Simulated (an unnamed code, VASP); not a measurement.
# NiSe2: VASP beside the unnamed code

Wanted: the spread between two codes on one cell, functional and k mesh. Of the first pair: The structure shown is the start of the unnamed-code relaxation below; VASP solves that cell, so the two are compared at the walk's first step.

Method: plane waves, with VASP 6.6.1 beside it; LDA, in the unnamed code.

## Step 1: The starting structure

The cell holds 3 atoms: 1 Ni and 2 Se. Cell: a = 3.556 Å, b = 3.556 Å, c = 29.782 Å, α = 90.0°, β = 90.0°, γ = 120.0°. Vacuum lies along c. The height across the vacuum is the one that the program set for its solve, not the one typed.

## Step 2: unnamed code: relaxation, LDA

The unnamed code runs on its default PAW (the set named soft_2) files.

The two programs are compared at the cell with which this relaxation starts, whose forces are those of its first step.

input.yaml

```yaml
crystal:
  lattice:
    - [3.556, 0.0, 0.0]
    - [-1.778, 3.0795863359, 0.0]
    - [0.0, 0.0, 18.9910230134]
  atoms:
    - { symbol: Ni, position: [0.0, 0.0, 0.5] }
    - { symbol: Se, position: [0.3333333333, 0.6666666667, 0.5787483384] }
    - { symbol: Se, position: [0.6666666667, 0.3333333333, 0.4212516616] }
  periodic: [true, true, false]
kpoints:
  mp_grid: { grid: [9, 9, 1] }
hamiltonian:
  xc: lda
scf:
  occupations: { method: fermi_dirac, width: 0.02 }
relax:
  f_tol: 0.01
  max_steps: 80
  cell: {}
output:
  write_density: true
  write_potential: true
  elf: true
  volumetric_format: npy
```

Run with:

```
$ dft run input.yaml --threads 4 --pin off --max-ram 14745MiB --backend cpu --events-out ev --progress --plain --runs-dir out
```

Numbers of over 12 decimals in the logs are rounded to 6 here.

Log:

```text
Warning: crystal.periodic: the lattice vector that does not repeat stood 0.000° off the slab's normal, 18.991 Å along it as the deck builds it. The run solves the slab on a vector along the normal, 29.782 Å long, with every atom where it was (on the deck's vector they left 16.00 Å outside them, and the widest stretch free of ions among them is 1.50 Å). A fractional position that the run reports is one of the run's ce [...]
crystal.periodic: the lattice vector that does not repeat stood 0.000° off the slab's normal, 18.991 Å along it as the deck builds it. The run solves the slab on a vector along the normal, 29.782 Å long, with every atom where it was (on the deck's vector they left 16.00 Å outside them, and the widest stretch free of ions among them is 1.50 Å). A fractional position that the run reports is one of the run's cell, which [...]
Engine: dft, aarch64-unknown-linux-gnu
Pseudopotentials: kind: paw
Pseudopotential: Ni, paw, valence charge 18, recommended cutoff 420 eV (normal), Ni.paw
Pseudopotential: Se, paw, valence charge 16, recommended cutoff 420 eV (normal), Se.paw
Functional definition: SPW92
  exchange = slater_x
  correlation = pw_c
Crystal: 3 atoms, lattice volume = 326.143 Å³
Basis set: ecut = 420 eV, 6273 PW (Γ)
Bands: 30, of which v1, the nominal top of the filled ones, is band 25 counted from 1 (24 counted from 0)
Symmetry: 12 space group operations
Space group: P-3m1 (ITA 164), of the structure as read, at distance tolerance 6.9e-5 Å
k-points: 12 of 81
Non-local potential: Ni, projectors of the file, l = 0: 3, l = 1: 2, l = 2: 3, l = 3: 1
Non-local potential: Se, projectors of the file, l = 0: 2, l = 1: 2, l = 2: 3, l = 3: 1
PAW form: soft (Blöchl's): semilocal exchange-correlation on the pseudo side does not see the compensation charge
PAW frozen core: Ni, regenerated for the run's functional, and the local potential with it (the file was generated under x = pbe(κ = 0.804, μ = 0.219515), c = pbe(β = 0.066725))
PAW frozen core: Se, regenerated for the run's functional, and the local potential with it (the file was generated under x = pbe(κ = 0.804, μ = 0.219515), c = pbe(β = 0.066725))
PAW one-centre angular grid: Ni, 590 points (default); XC on 64 Gauss nodes
PAW one-centre angular grid: Se, 590 points (default); XC on 64 Gauss nodes
Initial density: superposition of atomic densities (neutral atoms: chi_scale 0, normalization atom), corrected by the library's trained network
Initial wavefunctions: pseudopotential atomic-orbital guess
Functional: x = slater, c = lda
SCF iter   1: F=—  HF=-16539.591133 eV  |F-HF|=—  |Δ(HF+E_count)|=         —  Δρ=5.54e-3  dr2=5.00e-2  ethr=1.77e-3  ⟨swp⟩=14.0  Hψ=2183  notcnv=0
[...]
preconditioner: auto → LDOS  [insulator: Δε(μ)=0.070 eV  Ē_g=9.080 eV  σ=0.020 eV  W_gap=0.66  n_scr=18 (ndim 8)  ℏωp=9.9 eV  f_vac=0.793  D(μ)=1.10/eV (n_scr^D=6)  ε∞_Penn≈2.2  β→1.0]
SCF iter   2: F=—  HF=-16540.537425 eV  |F-HF|=—  |Δ(HF+E_count)|=   5.39e-6  Δρ=5.62e-5  dr2=8.92e-6  ethr=1.81e-8  ⟨swp⟩=2.8  Hψ=677  notcnv=0
SCF iter   3: F=—  HF=-16540.537428 eV  |F-HF|=—  |Δ(HF+E_count)|=   2.97e-6  Δρ=2.99e-5  dr2=1.88e-6  ethr=1.78e-8  ⟨swp⟩=2.3  Hψ=499  notcnv=0
SCF iter   4: F=-16540.537428 eV  HF=-16540.537428 eV  |F-HF|=3.56e-8  |Δ(HF+E_count)|=   3.73e-7  Δρ=2.46e-6  dr2=1.45e-8  ethr=6.84e-11  ⟨swp⟩=12.5  Hψ=3372  notcnv=0
SCF 6 converged in 4 iterations: F = -16540.537428 eV  dr2 = 1.45e-8
relax step   6: F+E_penalty+E_count = -16540.53742837 eV  Δ(F+E_penalty+E_count) = -6.572e-5 eV  max|allowed force component| = 7.116e-4 eV/Å  Δτ_max = 0.0015 Å  P = +0.001 N/m  Ω = 306.982 Å³  energy of the carried Pulay correction = +8.689e-4 eV  fix = [c, alpha, beta]  reactions: c +0.000 N/m  (4 SCF iters, dr2 threshold 3.42e-8 eV, accepted)
Initial wavefunctions: pseudopotential atomic-orbital guess (no wavefunctions were taken with the density)
iter 1 solved again at ethr=3.10e-7 eV; its pass at ethr=3.10e-3 eV (dr2=1.55e-4 eV) is discarded
SCF iter   1: F=—  HF=-16540.536526 eV  |F-HF|=—  |Δ(HF+E_count)|=         —  Δρ=3.72e-5  dr2=8.51e-7  ethr=3.10e-7  ⟨swp⟩=6.5  Hψ=3703  notcnv=0
preconditioner: auto → LDOS  [insulator: Δε(μ)=0.071 eV  Ē_g=9.079 eV  σ=0.020 eV  W_gap=0.66  n_scr=18 (ndim 8)  ℏωp=9.9 eV  f_vac=0.793  D(μ)=1.10/eV (n_scr^D=6)  ε∞_Penn≈2.2  β→1.0]
SCF iter   2: F=—  HF=-16540.536449 eV  |F-HF|=—  |Δ(HF+E_count)|=   7.70e-5  Δρ=1.26e-4  dr2=4.06e-5  ethr=1.70e-9  ⟨swp⟩=4.0  Hψ=980  notcnv=0
SCF iter   3: F=—  HF=-16540.536439 eV  |F-HF|=—  |Δ(HF+E_count)|=   1.06e-5  Δρ=4.15e-5  dr2=2.92e-6  ethr=1.70e-9  ⟨swp⟩=3.0  Hψ=813  notcnv=0
SCF iter   4: F=—  HF=-16540.536445 eV  |F-HF|=—  |Δ(HF+E_count)|=   6.62e-6  Δρ=1.97e-5  dr2=7.38e-7  ethr=1.70e-9  ⟨swp⟩=3.0  Hψ=811  notcnv=0
SCF iter   5: F=—  HF=-16540.536446 eV  |F-HF|=—  |Δ(HF+E_count)|=   4.00e-7  Δρ=8.20e-6  dr2=1.33e-7  ethr=1.48e-9  ⟨swp⟩=2.3  Hψ=488  notcnv=0
SCF iter   6: F=—  HF=-16540.536446 eV  |F-HF|=—  |Δ(HF+E_count)|=   1.38e-8  Δρ=2.50e-6  dr2=1.11e-8  ethr=2.66e-10  ⟨swp⟩=2.0  Hψ=505  notcnv=0
SCF iter   7: F=—  HF=-16540.536446 eV  |F-HF|=—  |Δ(HF+E_count)|=   1.24e-9  Δρ=5.35e-7  dr2=4.37e-10  ethr=2.22e-11  ⟨swp⟩=3.2  Hψ=720  notcnv=0
SCF iter   8: F=-16540.536446 eV  HF=-16540.536446 eV  |F-HF|=1.64e-10  |Δ(HF+E_count)|=   7.04e-9  Δρ=5.07e-8  dr2=7.12e-12  ethr=1.00e-12  ⟨swp⟩=10.9  Hψ=2893  notcnv=0
SCF 7 converged in 8 iterations: F = -16540.536446 eV  dr2 = 7.12e-12
relax step   7: F+E_penalty+E_count = -16540.53644563 eV  Δ(F+E_penalty+E_count) = +9.827e-4 eV  max|allowed force component| = 1.202e-3 eV/Å  Δτ_max = 0.0000 Å  P = +0.004 N/m  Ω = 306.982 Å³  fix = [c, alpha, beta]  reactions: c +0.000 N/m  stress off target by 4.20e-3 N/m on what of the cell is left free  SCF on the basis re-selected at this cell (its energy is not comparable with the rows above)  (8 SCF iters)
basis re-selected at this cell: Δ(F+E_penalty+E_count) = +9.827e-4 eV, ΔP = +0.003 N/m vs the last step (what re-selecting the basis moved, of the pressure what is left beyond the Pulay correction that the steps carried, after the strain that the cell walked since its last selection, with what the two solves' SCF thresholds leave and, on support functions, any second-order correction that the steps lacked; it is no m [...]
WARN: The output density's exchange-correlation potential varies sharply where the density is thin. Do not read a vacuum level from v_tot or v_xc, or from such a field of the output density. On a cell that repeats whose density bears no net charge and no dipole along the vacuum's axis use v_es (v_loc + v_h of the components); under efield.dipole_correction with no amplitude use v_es + v_field, which holds any externa [...]
SCF converged after 8 iterations
Free energy (F): -16540.536446 eV
Harris-Foulkes:  -16540.536446 eV  (|F-HF|=1.64e-10)
Internal energy: -16540.534860 eV  (E = F + TS)
E sigma→0 (E₀):  -16540.535653 eV
Entropy (-TS):   -0.001585 eV (-0.528 meV/atom)
Fermi energy:    -5.062327 eV
--- Per-component energies (eV) ---
  E_band       = -1926.272935
  E_kinetic    = 523.293836
  E_local      = -144973.254926  (includes V_loc(G=0)·N_el)
  E_nonlocal   = -540.348365
  E_hartree    = 71734.327526
  E_xc         = -292.663180
  E_vxc        = -307.653766  (∫ρ·V_xc dr)
  E_paw        = -5216.146611  (= ΣΔE_a)
  E_vpaw       = -96.964449  (= ΣTr[D̂ρ^β])
  E_aug_tail   = -0.000745  (compensation charges beyond the density's cutoff)
  E_ewald      = 62219.388759
  E_core_change = 4.868845  (= ΣΔE_core)
  E_smearing   = -0.001585  (= −TS)
  E_closure    = 0.000000  (closes the sum)
  Σ components = -16540.536446   (vs F -16540.536446, Δ=0.00e0)
--- Forces (eV/Å), atoms counted from 1 ---
  atom   1  Ni    -0.00000000     0.00000000     0.00000000
  atom   2  Se     0.00000000    -0.00000000     0.00120213
  atom   3  Se     0.00000000     0.00000000    -0.00120213
  max |Σ_I F_I| component: 5.78e-19 eV/Å
--- 2D stress c σ (N/m, compression-positive) ---
        0.004200      -0.000000       0.000000
       -0.000000       0.004200       0.000000
        0.000000       0.000000       0.000000
  P = ½ c Tr σ = 0.0042 N/m
--- Band table (eV; the first three rows and the last of 12) ---
  k-point 0: bands = [... 21 lower, -6.9008, -6.1901, -5.0825, -5.0825, -3.4219, -3.4219, -0.7984, -0.4653, ... 1 higher]
  k-point 1: bands = [... 21 lower, -7.0576, -5.9719, -5.7268, -5.3154, -4.1529, -3.4972, -0.5183, -0.2517, ... 1 higher]
  k-point 2: bands = [... 21 lower, -7.4162, -6.5161, -5.9217, -5.7279, -5.0120, -3.5930, -0.0416, 0.2255, ... 1 higher]
  k-point 11: bands = [... 21 lower, -8.4508, -7.6643, -6.9160, -6.9160, -4.6582, -4.6582, 0.9030, 2.5700, ... 1 higher]
  the weakly bound empty levels are not read free of the cell's end (no_gap_told)
--- Relaxed structure (6 steps of the walk, 6 accepted, 1 SCFs on fresh bases) ---
  F+E_penalty+E_count = -16540.53644563 eV   max|allowed force component| = 1.202e-3 eV/Å   (the final SCF, on the basis selected at the relaxed cell)
  cell:  # Å, volume = 306.9820 Å³
    - [3.449958, 0.0, 0]
    - [-1.724979, 2.987752, 0]
    - [0, 0, 29.782046]
  atoms:
    - { symbol: Ni, position: [0, 0, 0.318833] }
    - { symbol: Se, position: [0.333333, 0.666667, 0.359680] }
    - { symbol: Se, position: [0.666667, 0.333333, 0.277987] }
```

The job ended after 11 s (4 threads of Arm Neoverse V2, shared host; peak memory 0.65 GiB).

## Step 3: VASP: single point, LDA, start cell, pair 1

The same cell, functional (in two slightly different forms), mesh and smearing now go to VASP, with its own data sets.

Lines of VASP's logs that name or quote its potential files are left out.

INCAR

```
SYSTEM = NiSe2
PREC = Accurate
ENCUT = 520
EDIFF = 1E-06
NELM = 120
ISMEAR = -1
SIGMA = 0.02
LREAL = .FALSE.
ALGO = Normal
GGA = PW92
NBANDS = 17
LASPH = .TRUE.
LORBIT = 11
LWAVE = .FALSE.
LCHARG = .FALSE.
ISIF = 2
LDIPOL = .TRUE.
IDIPOL = 3
DIPOL = 0.5 0.5 0.319
LVHAR = .TRUE.
GGA_COMPAT = .FALSE.
NELMDL = -8
```

POSCAR

```
NiSe2
1.0
    3.5560000000      0.0000000000      0.0000000000
   -1.7780000000      3.0795860000      0.0000000000
    0.0000000000      0.0000000000     29.7820460000
Ni Se
1 2
Direct
    0.0000000000      0.0000000000      0.3188334341
    0.3333333333      0.6666666667      0.3690486376
    0.6666666667      0.3333333333      0.2686182306
```

KPOINTS

```
Automatic mesh
0
Gamma
9 9 1
0 0 0
```

The projector-augmented-wave data sets are Ni and Se (LDA family, release 64).

Run with:

```
$ mpirun -np 1 vasp_std
```

Log:

```text
[banner, memory and clock lines left out]
running    1 mpi-ranks, on    1 nodes
 distrk:  each k-point on    1 cores,    1 groups
 distr:  one band on    1 cores,    1 groups

 POSCAR found type information on POSCAR NiSe
 POSCAR found :  2 types and       3 ions
|                                                                             |
|               ----> ADVICE to this user running VASP <----                  |
|                                                                             |
|     You enforced a specific xc type in the INCAR file but a different       |
|     [... a line on the potential file left out ...]
|     I HOPE YOU KNOW WHAT YOU ARE DOING!                                     |
|                                                                             |

 LDA part: xc-table for (Slater(with rela. corr.)+PW92), standard interpolation
 POSCAR, INCAR and KPOINTS ok, starting setup
 FFT: planning ... GRIDC
 FFT: planning ... GRID_SOFT
 FFT: planning ... GRID
 WAVECAR not read
 entering main loop
       N       E                     dE             d eps       ncg     rms          rms(c)
DAV:   1     0.147003426706E+03    0.14700E+03   -0.71141E+03   408   0.927E+02
DAV:   2     0.315817175572E+01   -0.14385E+03   -0.13723E+03   553   0.207E+02
DAV:   3    -0.162181181029E+02   -0.19376E+02   -0.18690E+02   522   0.763E+01
DAV:   4    -0.169107242513E+02   -0.69261E+00   -0.69097E+00   540   0.173E+01
DAV:   5    -0.169239079055E+02   -0.13184E-01   -0.13182E-01   557   0.221E+00
DAV:   6    -0.169243571095E+02   -0.44920E-03   -0.44920E-03   592   0.391E-01
DAV:   7    -0.169243645458E+02   -0.74363E-05   -0.74355E-05   596   0.420E-02
DAV:   8    -0.169243646243E+02   -0.78439E-07   -0.78443E-07   519   0.429E-03    0.162E+01
DAV:   9    -0.279548159244E+02   -0.11030E+02   -0.55961E+01   438   0.170E+02    0.348E+01
DAV:  10    -0.183683690794E+02    0.95864E+01   -0.11092E+01   506   0.618E+01    0.163E+01
DAV:  11    -0.146634091832E+02    0.37050E+01   -0.97914E+00   544   0.689E+01    0.490E+00
DAV:  12    -0.146407468210E+02    0.22662E-01   -0.17847E+00   529   0.213E+01    0.222E+00
DAV:  13    -0.146006523136E+02    0.40095E-01   -0.10308E-01   615   0.440E+00    0.113E+00
DAV:  14    -0.145893087656E+02    0.11344E-01   -0.12147E-02   640   0.184E+00    0.589E-01
[...]
DAV:  20    -0.145866112810E+02   -0.75691E-04   -0.12221E-05   511   0.495E-02    0.179E-02
DAV:  21    -0.145866661451E+02   -0.54864E-04   -0.99343E-06   500   0.563E-02    0.201E-03
DAV:  22    -0.145866920431E+02   -0.25898E-04   -0.34040E-06   446   0.162E-02    0.652E-03
DAV:  23    -0.145867038248E+02   -0.11782E-04   -0.90055E-07   408   0.161E-02    0.253E-03
DAV:  24    -0.145867105440E+02   -0.67192E-05   -0.32401E-07   412   0.612E-03    0.415E-04
DAV:  25    -0.145867135283E+02   -0.29843E-05   -0.13092E-07   414   0.274E-03    0.361E-04
DAV:  26    -0.145867162152E+02   -0.26869E-05   -0.74544E-08   412   0.170E-03    0.314E-04
DAV:  27    -0.145867164220E+02   -0.20683E-06   -0.41412E-09   449   0.515E-04
   1 F= -.14586716E+02 E0= -.14584658E+02  d E =-.411771E-02
```

[end of part 1 of 2]

[Lines on the potential files, build, host, timing and source positions are cut from VASP's logs without a mark.]

[Logs are printed without paths, hosts, clocks, repeated set-up lines and the standing remarks that a program may print on its own settings, such as how far it seeks lower states.]

[Hosts, paths, dates, database ids (printed as entryN), source tags and the programs' standing remarks are cut or masked in the printed files.]

[VASP runs that did not converge can be left out without a line of their own.]
